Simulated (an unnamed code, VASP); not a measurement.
## Sr3B: VASP beside the unnamed code

```
Sr B
1.0
     0.00000    4.30904    4.30904
     4.30904    0.00000    4.30904
     4.30904    4.30904    0.00000
Sr B
3 1
Cartesian
  4.3090 4.3090 4.3090
  2.1545 2.1545 2.1545
  6.4636 6.4636 6.4636
  0.0000 0.0000 0.0000
```

Alike in both runs: task relaxation of cell and atoms; functional PBE; k mesh 4 × 4 × 4; occupations gaussian, width 0.1 eV; no spin polarisation.

|  | VASP | unnamed code |
| --- | --- | --- |
| version | VASP 6.6.1 | unnamed code |
| potentials or method | VASP PAW PBE potentials, release 64 (Sr_sv, B) | scalar-relativistic, plane waves, PAW |
| plane-wave cutoff (eV) | 600 | 420 |
| valence electrons in the cell | 33 | 33 |

The unnamed code gave:

| Item | Value |
| --- | --- |
| gap on the k mesh at the Fermi level, each at its own relaxed structure (eV) | none |
| relaxed volume (Å³/atom) | 32.55 |
| relaxed cell length with the largest relative difference (Å) | 5.689 |
| energy change over the relaxation (meV/atom) | -50 |

Task: Which values does VASP return?

Result: gap on the k mesh at the Fermi level, each at its own relaxed structure (eV): none; relaxed volume (Å³/atom): 33.04; relaxed cell length with the largest relative difference (Å): 5.718; energy change over the relaxation (meV/atom): -49.

A gap of «none» marks a metal or a gap that the smearing closes.

Caveats: the volume moved by over 15 % (VASP).

Cost of the runs:

|  | VASP | unnamed code |
| --- | --- | --- |
| wall time | not given | 7 s |
| run on | 1 core | 1 thread |
| processor | Intel Xeon Platinum 8375C (Ice Lake) | Arm Neoverse V2 |
| launch command | `mpirun -np 1 vasp_std > vasp.out` | `dft run input.yaml --threads 1 --pin off --max-ram 2048MiB --backend cpu --events-out ev --progress --plain --runs-dir out` |

Each time is that of a single run on a shared host, so it is rough. The unnamed code's time covers its whole relaxation, of 4 steps. The unnamed code was a development build. These times show the scale of the cost.
